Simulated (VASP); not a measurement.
Given:

```
MgS
1.0
    0.00000     2.44177     2.44177
    2.44177     0.00000     2.44177
    2.44177     2.44177     0.00000
Mg S
1 1
Direct
  0.00000   0.00000   0.00000
  0.50000   0.50000   0.50000
```

Computed with PBEsol GGA, VASP's PBE PAW potentials (set 64) (plane waves; VASP). Run with 500 eV cut-off, 9×9×9 Γ-centred mesh, Gaussian smearing of 0.050 eV, potentials Mg S.

Energy and stress use the plane-wave basis of the starting cell.

The ions, cell shape and volume at an external pressure of 30.0 GPa are relaxed. What does this cell relax into?

```
MgS
1.0
    0.00000     2.39485     2.39485
    2.39485     0.00000     2.39485
    2.39485     2.39485     0.00000
Mg S
1 1
Cartesian
  0.00000   2.39485   2.39485
  2.39485   2.39485   2.39485
```
Space group Fm-3m (225), at a tolerance of 0.03 Å.

How do energy and volume change from the first to the last step?

The energy (σ→0) changes by +126.5 meV/atom and the volume by -5.7 %, in 3 ionic steps.

The compound is MgS in the rock salt structure. The starting cell is already compressed, at a pressure of about 20 GPa, and this run relaxes it under an external pressure of 30 GPa. The changes above are therefore not those from zero pressure. Symmetry was kept, so distortions that lower it aren't found.
